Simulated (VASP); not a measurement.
# CuPt (Fd-3m) in VASP: relaxation of cell and atoms with r2SCAN

Aim: the relaxation of cell and atoms of CuPt with r2SCAN.

Program: VASP 6.6.1. These are calculated values, not measurements. Logs are shortened: lines on timing, memory, paths and dates and some standing lists are left out, and cuts for length are marked.

### Step 1. The cell of the first run

The structure is cubic, space group Fd-3m (No. 227). The conventional cell has a = 7.540 Å, b = 7.540 Å, c = 7.540 Å, α = 90.00°, β = 90.00°, γ = 90.00°. Cu (site symmetry -3m) has 6 Cu at 2.67 Å and 6 Pt at 2.67 Å within 3.5 Å. Within 3.5 Å of Pt (site symmetry -3m) lie 6 Cu at 2.67 Å and 6 Pt at 2.67 Å.

### Step 2. Relaxation of cell and atoms, r2SCAN

The input, POSCAR:

```
CuPt
1.0
    0.0000000000      3.7700000000      3.7700000000
    3.7700000000      0.0000000000      3.7700000000
    3.7700000000      3.7700000000      0.0000000000
Cu Pt
4 4
Direct
    0.0000000000      0.0000000000      0.0000000000
    0.5000000000      0.0000000000      0.0000000000
    0.5000000000      0.0000000000      0.5000000000
    0.5000000000      0.5000000000      0.0000000000
    0.0000000000      0.0000000000      0.5000000000
    0.0000000000      0.5000000000      0.0000000000
    0.0000000000      0.5000000000      0.5000000000
    0.5000000000      0.5000000000      0.5000000000
```

The input, INCAR.step1:

```
SYSTEM = CuPt
PREC = Accurate ; ENCUT = 660
ISMEAR = -1 ; SIGMA = 0.1
LREAL = .FALSE. ; LASPH = .TRUE.
NELM = 120 ; GGA = PE
ALGO = Normal ; EDIFF = 1E-5
LWAVE = .TRUE. ; LCHARG = .FALSE.
GGA_COMPAT = .FALSE. ; IBRION = 2
ISIF = 3 ; EDIFFG = -0.005
NELMIN = 4 ; NSW = 100
```

The input, INCAR.step2:

```
SYSTEM = CuPt
PREC = Accurate ; ENCUT = 660
EDIFF = 1E-7 ; ISMEAR = -1
SIGMA = 0.1 ; LREAL = .FALSE.
LASPH = .TRUE. ; NELM = 120
ALGO = Normal ; ISIF = 3
LWAVE = .FALSE. ; LCHARG = .FALSE.
METAGGA = R2SCAN ; LMIXTAU = .TRUE.
IBRION = 2 ; NSW = 60
EDIFFG = -0.01 ; ISTART = 1
GGA_COMPAT = .FALSE. ; NELMIN = 4
```

The input, KPOINTS:

```
Automatic mesh
0
G
  5 5 5
  0 0 0
```

Potentials or basis: VASP PAW PBE potentials, release 64 (Cu, Pt).

The run is started by

```sh
$ cat potpaw_PBE.64/Cu/POTCAR potpaw_PBE.64/Pt/POTCAR > POTCAR
$ cp INCAR.step1 INCAR
$ mpirun -np 1 vasp_std > vasp.out
$ cp INCAR.step2 INCAR
$ mpirun -np 1 vasp_std > vasp.out
```

OUTCAR:

```text
SYSTEM = CuPt
   PREC = Accurate
   ENCUT = 660
   EDIFF = 1E-7
   ISMEAR = -1
   LREAL = .FALSE.
   LASPH = .TRUE.
   NELM = 120
   ISIF = 3
   METAGGA = R2SCAN
   IBRION = 2
   NSW = 60
   EDIFFG = -0.01
   ISTART = 1
   NELMIN = 4

 ion  position               nearest neighbor table
   1  0.000  0.000  0.000-   2 2.67   5 2.67   6 2.67   3 2.67   5 2.67   7 2.67   4 2.67   6 2.67
                             7 2.67   2 2.67   3 2.67   4 2.67
   2  0.500  0.000  0.000-   1 2.67   3 2.67   4 2.67   3 2.67   5 2.67   8 2.67   4 2.67   6 2.67
                             8 2.67   1 2.67   5 2.67   6 2.67
   3  0.500  0.000  0.500-   2 2.67   5 2.67   8 2.67   1 2.67   2 2.67   4 2.67   4 2.67   7 2.67
                             8 2.67   1 2.67   5 2.67   7 2.67
   4  0.500  0.500  0.000-   2 2.67   6 2.67   8 2.67   3 2.67   7 2.67   8 2.67   1 2.67   2 2.67
                             3 2.67   1 2.67   6 2.67   7 2.67
   5  0.000  0.000  0.500-   1 2.67   3 2.67   7 2.67   1 2.67   2 2.67   6 2.67   6 2.67   7 2.67
                             8 2.67   2 2.67   3 2.67   8 2.67
   6  0.000  0.500  0.000-   1 2.67   4 2.67   7 2.67   5 2.67   7 2.67   8 2.67   1 2.67   2 2.67
                             5 2.67   2 2.67   4 2.67   8 2.67
   7  0.000  0.500  0.500-   5 2.67   6 2.67   8 2.67   1 2.67   4 2.67   6 2.67   1 2.67   3 2.67
                             5 2.67   3 2.67   4 2.67   8 2.67
   8  0.500  0.500  0.500-   3 2.67   4 2.67   7 2.67   2 2.67   4 2.67   6 2.67   2 2.67   3 2.67
                             5 2.67   5 2.67   6 2.67   7 2.67

  LATTYP: Found a face centered cubic cell.
 ALAT       =     7.5400000000

  Lattice vectors:

 A1 = (   0.0000000000,   3.7700000000,   3.7700000000)
 A2 = (   3.7700000000,   0.0000000000,   3.7700000000)
 A3 = (   3.7700000000,   3.7700000000,   0.0000000000)

Analysis of symmetry for initial positions (statically):
=====================================================================
 Subroutine PRICEL returns:
 Original cell was already a primitive cell.

 Routine SETGRP: Setting up the symmetry group for a
 face centered cubic supercell.

 Subroutine GETGRP returns: Found 48 space group operations
 (whereof 12 operations were pure point group operations)
 out of a pool of 48 trial point group operations.

The static configuration has the point symmetry D_3d.
 The point group associated with its full space group is O_h .

Analysis of symmetry for dynamics (positions and initial velocities):
=====================================================================
 Subroutine PRICEL returns:
 Original cell was already a primitive cell.

 Routine SETGRP: Setting up the symmetry group for a
 face centered cubic supercell.

 Subroutine GETGRP returns: Found 48 space group operations
 (whereof 12 operations were pure point group operations)
 out of a pool of 48 trial point group operations.

The dynamic configuration has the point symmetry D_3d.
 The point group associated with its full space group is O_h .

 Subroutine INISYM returns: Found 48 space group operations
 (whereof 12 operations are pure point group operations),
 and found     1 'primitive' translations

----------------------------------------------------------------------------------------

                                     Primitive cell

  volume of cell :     107.1653

  direct lattice vectors                    reciprocal lattice vectors
     0.000000000  3.770000000  3.770000000    -0.132625995  0.132625995  0.132625995
     3.770000000  0.000000000  3.770000000     0.132625995 -0.132625995  0.132625995
     3.770000000  3.770000000  0.000000000     0.132625995  0.132625995 -0.132625995

  length of vectors
     5.331585130  5.331585130  5.331585130     0.229714961  0.229714961  0.229714961

  position of ions in fractional coordinates (direct lattice)
     0.000000000  0.000000000  0.000000000
     0.500000000  0.000000000  0.000000000
     0.500000000  0.000000000  0.500000000
     0.500000000  0.500000000  0.000000000
     0.000000000  0.000000000  0.500000000
     0.000000000  0.500000000  0.000000000
     0.000000000  0.500000000  0.500000000
     0.500000000  0.500000000  0.500000000

  ion indices of the primitive-cell ions
   primitive index   ion index
                 1           1
                 2           2
                 3           3
                 4           4
                 5           5
                 6           6
                 7           7
                 8           8

----------------------------------------------------------------------------------------

 KPOINTS: Automatic mesh

Automatic generation of k-mesh.
 Grid dimensions read from file:
 generate k-points for:    5    5    5

 Generating k-lattice:

  Cartesian coordinates                     Fractional coordinates (reciprocal lattice)
    -0.026525199  0.026525199  0.026525199     0.200000000  0.000000000  0.000000000
     0.026525199 -0.026525199  0.026525199     0.000000000  0.200000000  0.000000000
     0.026525199  0.026525199 -0.026525199     0.000000000  0.000000000  0.200000000

  Length of vectors
     0.045942992  0.045942992  0.045942992

  Shift w.r.t. Gamma in fractional coordinates (k-lattice)
     0.000000000  0.000000000  0.000000000

 Subroutine IBZKPT returns following result:
 ===========================================

 Found     10 irreducible k-points:

 Following reciprocal coordinates:
            Coordinates               Weight
  0.000000  0.000000  0.000000      1.000000
  0.200000  0.000000  0.000000      8.000000
  0.400000  0.000000  0.000000      8.000000
  0.200000  0.200000  0.000000      6.000000
  0.400000  0.200000  0.000000     24.000000
 -0.400000  0.200000  0.000000     24.000000
 -0.200000  0.200000  0.000000     12.000000
  0.400000  0.400000  0.000000      6.000000
 -0.400000  0.400000  0.000000     12.000000
 -0.400000  0.400000  0.200000     24.000000
   k-points           NKPTS =     10   k-points in BZ     NKDIM =     10   number of bands    NBANDS=     50
   number of dos      NEDOS =    301   number of ions     NIONS =      8
   total plane-waves  NPLWV = 110592
   dimension x,y,z NGX =    48 NGY =   48 NGZ =   48
   dimension x,y,z NGXF=    96 NGYF=   96 NGZF=   96
   ions per type =               4   4
   NGX,Y,Z   is equivalent  to a cutoff of  14.97, 14.97, 14.97 a.u.
   NGXF,Y,Z  is equivalent  to a cutoff of  29.93, 29.93, 29.93 a.u.
 SYSTEM =  CuPt
   PREC   = accura    normal or accurate (medium, high low for compatibility)
   ISTART =      1    job   : 0-new  1-cont  2-samecut
   ICHARG =      0    charge: 1-file 2-atom 10-const
   ISPIN  =      1    spin polarized calculation?
   LNONCOLLINEAR =      F non collinear calculations
   LSORBIT =      F    spin-orbit coupling
   LASPH  =      T    aspherical Exc in radial PAW
   ENCUT  =  660.0 eV  48.51 Ry    6.96 a.u.  11.17 11.17 11.17*2*pi/ulx,y,z
   NELM   =    120;   NELMIN=  4; NELMDL=  0     # of ELM steps
   EDIFF  = 0.1E-06   stopping-criterion for ELM
   LREAL  =      F    real-space projection
   EDIFFG = -.1E-01   stopping-criterion for IOM
   NSW    =     60    number of steps for IOM
   IBRION =      2    ionic relax: 0-MD 1-quasi-New 2-CG
   NFREE  =      1    steps in history (QN), initial steepest desc. (CG)
   ISIF   =      3    stress and relaxation
   ISYM   =      2    0-nonsym 1-usesym 2-fastsym
   POTIM  = 0.5000    time-step for ionic-motion
   TEBEG  =    0.0;   TEEND  =   0.0 temperature during run
   PSTRESS=    0.0 pullay stress
   NELECT =      84.0000    total number of electrons
   NUPDOWN=      -1.0000    fix difference up-down
   EMIN   =  10.00;   EMAX   =-10.00  energy-range for DOS
   EFERMI =   0.00;   METHOD = LEGACY
   ISMEAR =    -1;   SIGMA  =   0.10  broadening in eV -4-tet -1-fermi 0-gaus
   EFERMI_NEDOS =   21; number of points for ismear=-14 and -15
   IALGO  =     38    algorithm
   IMIX   =      4    mixing-type and parameters
     AMIX     =   0.40;   BMIX     =  1.00
     AMIX_MAG =   1.60;   BMIX_MAG =  1.00
  volume/ion in A,a.u.               =      13.40        90.40
  Fermi-wavevector in a.u.,A,eV,Ry     =   1.509443  2.852433 30.999741  2.278417
  Thomas-Fermi vector in A             =   2.619764
   LORBIT       =      0    0 simple, 1 ext, 2 COOP (PROOUT), +10 PAW based schemes
   METAGGA = R2SCAN    functional components
   LHFCALC =     F    Hartree Fock is set to
   AEXX    =    0.0000 exact exchange contribution
   IVDW    =     0    specifies the selected vdW correction
   LEPSILON=     F    determine dielectric tensor
   LRPA    =     F    only Hartree local field effects (RPA)
 conjugate gradient relaxation of ions
 non-spin polarized calculation
  energy-cutoff  :      660.00
  volume of cell :      107.17
 maximum number of plane-waves:      4158
 NGX is ok and might be reduce to    48
   NGX = 23   NGY = 23   NGZ = 23

--------------------------------------- Ionic step        1  -------------------------------------------

 number of electron      83.9999974 magnetization

 Free energy of the ion-electron system (eV)
  ---------------------------------------------------
  ext. energy  EPLUGINS =         0.00000000
  ---------------------------------------------------
  free energy    TOTEN  =      -250.50054683 eV

  energy without entropy =     -250.26291146  energy(sigma->0) =     -250.38172914

------------------------ aborting loop because EDIFF is reached ----------------------------------------

  FORCE on cell =-STRESS in cart. coord.  units (eV):
  Direction    XX          YY          ZZ          XY          YZ          ZX
  --------------------------------------------------------------------------------------
  -------------------------------------------------------------------------------------
  Total        3.9304246      3.9304246      3.9304246      0.0000000     -0.0000000      0.0000000
  in kB       58.7619240     58.7619240     58.7619240      0.0000000     -0.0000000      0.0000000
  external PRESSURE =      58.7619240 kB  Pullay stress =       0.0000000 kB
[... 69 lines left out ...]
  energy  without entropy=     -250.1638458519  energy(sigma->0) =     -250.28694700

--------------------------------------- Ionic step        3  -------------------------------------------

 number of electron      83.9999980 magnetization

 Free energy of the ion-electron system (eV)
  ---------------------------------------------------
  ext. energy  EPLUGINS =         0.00000000
  ---------------------------------------------------
  free energy    TOTEN  =      -250.55040945 eV

  energy without entropy =     -250.30985212  energy(sigma->0) =     -250.43013079

 E-fermi :   9.0199     XC(G=0): -14.0232

 val. band max:        8.9806494914   @ k =  -0.4000   0.2000   0.0000
 cond. band min:       9.0323046229   @ k =  -0.4000   0.2000   0.0000
 fundamental gap:      0.0516551315
 Fermi energy:         9.0198921601

 k-point     1 :       0.0000    0.0000    0.0000
  band No.  band energies     occupation
      1      -0.9344      2.00000
      2       1.4575      2.00000
      3       2.4723      2.00000
      4       2.4723      2.00000
      5       2.4723      2.00000
      6       2.9075      2.00000
[... 554 lines left out ...]
  FREE ENERGIE OF THE ION-ELECTRON SYSTEM (eV)
  ---------------------------------------------------
  free  energy   TOTEN  =      -250.5504094502 eV

  energy  without entropy=     -250.3098521228  energy(sigma->0) =     -250.43013079

 reached required accuracy - stopping structural energy minimisation
```

Run time: 16 min. Hardware: 1 thread of Intel Xeon 6975P-C (Granite Rapids), shared host; peak memory 0.41 GiB.

What came out:

| Item | Value |
| --- | --- |
| Free energy | -250.5504 eV |
| Relaxed volume | 13.75 Å³/atom |
| Relaxed cell | a = 5.378 Å, b = 5.378 Å, c = 5.378 Å, α = 60.00°, β = 60.00°, γ = 60.00° |
| Space group after relaxing (to 0.1 Å) | Fd-3m (No. 227) |
| Energy gained by relaxing | 6.2 meV/atom |
| Ionic steps | 3 |
| Pressure after relaxing | -0.1 GPa |
| Band gap on the k mesh | zero (bands 42 and 43 overlap by 0.78 eV) |

Step by step:
```
step  energy change (eV)  largest force (eV/Å)  pressure (GPa)  volume (Å³)
   1              0.0000                0.0000            5.88       107.17
   2              0.0905                0.0000           -8.52       114.97
   3             -0.0499                0.0000           -0.09       109.98
```

Final structure:
```yaml
crystal:
  lattice:
    - [0.00000, 3.80273, 3.80273]
    - [3.80273, 0.00000, 3.80273]
    - [3.80273, 3.80273, 0.00000]
  atoms:
    - { symbol: Cu, position: [0.00000, 0.00000, 0.00000] }
    - { symbol: Cu, position: [0.50000, 0.00000, 0.00000] }
    - { symbol: Cu, position: [0.50000, 0.00000, 0.50000] }
    - { symbol: Cu, position: [0.50000, 0.50000, 0.00000] }
    - { symbol: Pt, position: [0.00000, 0.00000, 0.50000] }
    - { symbol: Pt, position: [0.00000, 0.50000, 0.00000] }
    - { symbol: Pt, position: [0.00000, 0.50000, 0.50000] }
    - { symbol: Pt, position: [0.50000, 0.50000, 0.50000] }
```

Caveat: the PAW data sets were made with another functional, which shifts forces and pressure a little; spin-orbit coupling is left out, which moves the levels of the heavy elements.

The gap in the log of VASP goes by the Fermi energy; the results here count the filled bands.